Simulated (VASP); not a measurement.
Calculation: r2SCAN meta-GGA, VASP's PBE PAW potentials (set 64) (plane waves; VASP 6.6.1).

The input files of a VASP run:

### INCAR
```
SYSTEM = CdF2(111) slab
PREC = Normal
ENCUT = 450
EDIFF = 1E-6
NELM = 100
ALGO = Normal
LREAL = .FALSE.
LASPH = .TRUE.
ISMEAR = 0
SIGMA = 0.05
METAGGA = R2SCAN
LMIXTAU = .TRUE.
LMAXMIX = 4
LWAVE = .FALSE.
LCHARG = .FALSE.
NELMIN = 4
LDIPOL = .TRUE.
IDIPOL = 3
DIPOL = 0.5 0.5 0.5
LVHAR = .TRUE.
LORBIT = 11
```

KPOINTS:
```
Regular mesh
0
G
  6 6 1
0 0 0
```

### POSCAR
```
CdF2(111) slab
1
    3.8211713848     0.0000000000     0.0000000000
   -1.9105856924     3.3092306717     0.0000000000
    0.0000000000     0.0000000000    24.3987459447
F Cd
6 3
Direct
  0.6666670000   0.3333330000   0.3398318909
  0.3333330000   0.6666670000   0.4679837888
  0.0000000000   0.0000000000   0.4040259752
  0.0000000000   0.0000000000   0.5959740248
  0.6666670000   0.3333330000   0.5320162112
  0.3333330000   0.6666670000   0.6601681091
  0.3333330000   0.6666670000   0.3722750911
  0.0000000000   0.0000000000   0.5000000000
  0.6666670000   0.3333330000   0.6277249089
```

POTCAR, in this order: F Cd (PBE.64 set). Program: vasp_std. Read from the step before: WAVECAR.

What VASP printed:

### OUTCAR
```
 ion  position               nearest neighbor table
   1  0.667  0.333  0.340-   7 2.34   7 2.34   7 2.34
   2  0.333  0.667  0.468-   7 2.34   8 2.34   8 2.34   8 2.34
   3  0.000  0.000  0.404-   7 2.34   7 2.34   7 2.34   8 2.34
   4  0.000  0.000  0.596-   9 2.34   9 2.34   9 2.34   8 2.34
   5  0.667  0.333  0.532-   9 2.34   8 2.34   8 2.34   8 2.34
   6  0.333  0.667  0.660-   9 2.34   9 2.34   9 2.34
   7  0.333  0.667  0.372-   2 2.34   3 2.34   3 2.34   3 2.34   1 2.34   1 2.34   1 2.34
   8  0.000  0.000  0.500-   2 2.34   5 2.34   2 2.34   5 2.34   5 2.34   2 2.34   4 2.34   3 2.34
  LATTYP: Found a hexagonal cell.
 ALAT       =     3.8211713848
 C/A-ratio  =     6.3851482929
 Subroutine PRICEL returns:
 Original cell was already a primitive cell.
 Subroutine GETGRP returns: Found 12 space group operations
The static configuration has the point symmetry D_3d.
The dynamic configuration has the point symmetry D_3d.
 Subroutine INISYM returns: Found 12 space group operations
 Subroutine IBZKPT returns following result:
 Found      7 irreducible k-points:

 Following reciprocal coordinates:
            Coordinates               Weight
  0.000000  0.000000  0.000000      1.000000
  0.166667  0.000000  0.000000      6.000000
...
```

**OSZICAR**
```
       N       E                     dE             d eps       ncg     rms          rms(c)
DAV:   1    -0.100448034326E+03   -0.10045E+03   -0.11157E-06   428   0.101E-02    0.241E-03
DAV:   2    -0.100448037733E+03   -0.34075E-05   -0.15903E-07   432   0.387E-03    0.236E-03
DAV:   3    -0.100448036091E+03    0.16425E-05   -0.10215E-07   420   0.306E-03    0.235E-03
DAV:   4    -0.100448036797E+03   -0.70618E-06   -0.96659E-08   420   0.281E-03
   1 F= -.10044804E+03 E0= -.10044804E+03  d E =-.327362E-13
```

OUTCAR:
```
------------------------ aborting loop because EDIFF is reached ----------------------------------------
  FORCE on cell =-STRESS in cart. coord.  units (eV):
  Direction    XX          YY          ZZ          XY          YZ          ZX
  --------------------------------------------------------------------------------------
  Total       -5.3135755     -5.3135728     -1.7090090     -0.0000000     -0.0000000      0.0000000
  in kB      -27.5934734    -27.5934598     -8.8749084     -0.0000000     -0.0000000      0.0000000
  external PRESSURE =     -21.3539472 kB  Pullay stress =       0.0000000 kB
  volume of cell :      308.53
      direct lattice vectors                 reciprocal lattice vectors
     3.821171385  0.000000000  0.000000000     0.261699856  0.151092520  0.000000000
    -1.910585692  3.309230672  0.000000000     0.000000000  0.302185039  0.000000000
     0.000000000  0.000000000 24.398745945     0.000000000  0.000000000  0.040985713
 POSITION                                       TOTAL-FORCE (eV/Angst)
 -----------------------------------------------------------------------------------
      1.91059      1.10308      8.29147        -0.000000     -0.000000     -0.014342
     -0.00000      2.20615     11.41822         0.000000      0.000000      0.017299
      0.00000      0.00000      9.85773        -0.000000     -0.000000      0.017624
      0.00000      0.00000     14.54102        -0.000000      0.000000     -0.017624
      1.91059      1.10308     12.98053        -0.000000     -0.000000     -0.017299
     -0.00000      2.20615     16.10727         0.000000      0.000000      0.014342
     -0.00000      2.20615      9.08305         0.000000     -0.000000     -0.065938
      0.00000      0.00000     12.19937        -0.000000      0.000000      0.000000
      1.91059      1.10308     15.31570        -0.000000      0.000000      0.065938
 -----------------------------------------------------------------------------------
    total drift:                                0.000000      0.000000      0.000000
  FREE ENERGIE OF THE ION-ELECTRON SYSTEM (eV)
  ---------------------------------------------------
  free  energy   TOTEN  =      -100.4480367969 eV

  energy  without entropy=     -100.4480367969  energy(sigma->0) =     -100.44803680

 total charge

# of ion       s       p       d       tot
------------------------------------------
    1        1.752   4.349   0.000   6.102
    2        1.756   4.376   0.000   6.132
    3        1.756   4.374   0.000   6.129
    4        1.756   4.374   0.000   6.129
    5        1.756   4.376   0.000   6.132
    6        1.752   4.349   0.000   6.102
    7        0.207   0.167   9.688  10.062
    8        0.206   0.179   9.703  10.088
    9        0.207   0.167   9.688  10.062
--------------------------------------------------
tot         11.148  26.710  29.080  66.938
```
(Selected blocks of OUTCAR.)

This is a static run at fixed geometry: the electronic loop converged, but forces of up to 0.066 eV/Å remain on the ions, so the slab is not fully relaxed.  At this cut-off the stress carries a Pulay error, which pulls relaxed volumes low.

The cell is a thin slab with vacuum, built from CdF2 (fluorite): (111) face.
